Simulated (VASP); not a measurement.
Output of a VASP run:

### OSZICAR
```
       N       E                     dE             d eps       ncg     rms          rms(c)
DAV:   1     0.419173525343E+02    0.41917E+02   -0.30536E+03   720   0.617E+02
DAV:   2    -0.224051313374E+01   -0.44158E+02   -0.42080E+02   858   0.134E+02
DAV:   3    -0.570032318991E+01   -0.34598E+01   -0.34516E+01   914   0.414E+01
DAV:   4    -0.573003155738E+01   -0.29708E-01   -0.29702E-01   866   0.455E+00
DAV:   5    -0.573021275264E+01   -0.18120E-03   -0.18119E-03   946   0.351E-01    0.320E+00
DAV:   6    -0.516674628002E+01    0.56347E+00   -0.71794E-01   794   0.356E+00    0.132E+00
DAV:   7    -0.504497573891E+01    0.12177E+00   -0.71552E-01   792   0.327E+00    0.603E-01
DAV:   8    -0.504897150302E+01   -0.39958E-02   -0.53896E-02   804   0.936E-01    0.394E-01
DAV:   9    -0.504950094588E+01   -0.52944E-03   -0.21557E-03   832   0.318E-01    0.171E-01
DAV:  10    -0.504819189456E+01    0.13091E-02   -0.40187E-03   838   0.238E-01    0.269E-02
DAV:  11    -0.504821827860E+01   -0.26384E-04   -0.37413E-04   808   0.935E-02    0.698E-03
DAV:  12    -0.504822119886E+01   -0.29203E-05   -0.27273E-05   902   0.191E-02    0.788E-03
DAV:  13    -0.504821812044E+01    0.30784E-05   -0.90205E-06   834   0.127E-02    0.166E-03
DAV:  14    -0.504821814546E+01   -0.25021E-07   -0.98658E-07   608   0.443E-03
   1 F= -.50482181E+01 E0= -.50482181E+01  d E =-.260525E-46  mag=     0.0000    -0.0000    -0.0000
```

### OUTCAR
```
------------------------ aborting loop because EDIFF is reached ----------------------------------------
  FORCE on cell =-STRESS in cart. coord.  units (eV):
  Direction    XX          YY          ZZ          XY          YZ          ZX
  --------------------------------------------------------------------------------------
  Total       -0.7809735     -0.7809735     -0.7809735      0.0000000      0.0000000      0.0000000
  in kB      -22.5425264    -22.5425264    -22.5425264      0.0000000      0.0000000      0.0000000
  external PRESSURE =     -22.5425264 kB  Pullay stress =       0.0000000 kB
  volume of cell :       55.51
      direct lattice vectors                 reciprocal lattice vectors
     3.814592000  0.000000000  0.000000000     0.262151234  0.000000000  0.000000000
     0.000000000  3.814592000  0.000000000     0.000000000  0.262151234  0.000000000
     0.000000000  0.000000000  3.814592000     0.000000000  0.000000000  0.262151234
 POSITION                                       TOTAL-FORCE (eV/Angst)
 -----------------------------------------------------------------------------------
      0.00000      0.00000      0.00000         0.000000      0.000000      0.000000
      1.90730      1.90730      1.90730         0.000000      0.000000      0.000000
 -----------------------------------------------------------------------------------
    total drift:                               -0.000000      0.000000      0.000000
  FREE ENERGIE OF THE ION-ELECTRON SYSTEM (eV)
  ---------------------------------------------------
  free  energy   TOTEN  =        -5.0482181455 eV

  energy  without entropy=       -5.0482181455  energy(sigma->0) =       -5.04821815

 total charge

# of ion       s       p       d       tot
------------------------------------------
    1        1.842   4.669   0.049   6.561
    2        0.458   0.000   0.000   0.458
--------------------------------------------------
tot          2.300   4.670   0.049   7.019

 magnetization (x)

# of ion       s       p       d       tot
------------------------------------------
    1        0.000   0.000  -0.000   0.000
    2       -0.000   0.000   0.000  -0.000
--------------------------------------------------
tot          0.000   0.000  -0.000  -0.000

 magnetization (y)

# of ion       s       p       d       tot
------------------------------------------
    1        0.000   0.000   0.000   0.000
    2        0.000   0.000   0.000   0.000
--------------------------------------------------
tot          0.000   0.000   0.000   0.000

 magnetization (z)

# of ion       s       p       d       tot
------------------------------------------
    1        0.000   0.000  -0.000   0.000
    2       -0.000   0.000   0.000  -0.000
--------------------------------------------------
tot         -0.000   0.000  -0.000  -0.000

 Ion:    1  E_soc:     -0.2973650

 Ion:    2  E_soc:     -0.0000000
```
(Selected blocks of OUTCAR.)

File POSCAR:
```
CsH
1
    3.8145920000     0.0000000000     0.0000000000
    0.0000000000     3.8145920000     0.0000000000
    0.0000000000     0.0000000000     3.8145920000
Cs H
1 1
Direct
  0.0000000000   0.0000000000   0.0000000000
  0.5000000000   0.5000000000   0.5000000000
```

Question: Reconstruct the remaining input files.

Answer: One answer among several that fit: the input of the run itself, LDA (Ceperley-Alder, Perdew-Zunger) with spin-orbit coupling, plane waves, VASP's LDA PAW potentials (set 64).

**INCAR**
```
! general
SYSTEM        = CsH
PREC          = Accurate
ENCUT         = 300   ! plane-wave cut-off (eV)
LREAL         = .FALSE.
LASPH         = .TRUE.

! electronic loop
EDIFF         = 1E-6   ! SCF stop (eV)
NELM          = 100
ALGO          = Normal   ! blocked Davidson
LMAXMIX       = 4   ! l cut-off of mixed one-centre charges

! smearing
ISMEAR        = 0   ! Gaussian
SIGMA         = 0.01

! functional
GGA_COMPAT    = .FALSE.

! spin
MAGMOM        = 6*0.0
LSORBIT       = .TRUE.
LNONCOLLINEAR = .TRUE.

! ions
ISIF          = 2   ! forces and stress, cell fixed

! output
LWAVE         = .FALSE.
LCHARG        = .FALSE.
LORBIT        = 11   ! lm-projected
```

KPOINTS:
```
K-points
0
Gamma
 7 7 7
0 0 0
```

POTCAR, in this order: Cs_sv H (LDA.64 set). Program: vasp_ncl.

At this cut-off the stress carries a Pulay error, which pulls relaxed volumes low.

The structure comes from a computed database's CsH entry (Pm-3m); how it stands against other phases isn't given here. The cell was not relaxed at this level. The run is one of a series of settings (GGA_COMPAT = .FALSE., LNONCOLLINEAR = .TRUE., LSORBIT = .TRUE., MAGMOM = 0.0 0.0 0.0 0.0 0.0 0.0, program vasp_ncl against the base run), some of them coarse on purpose.
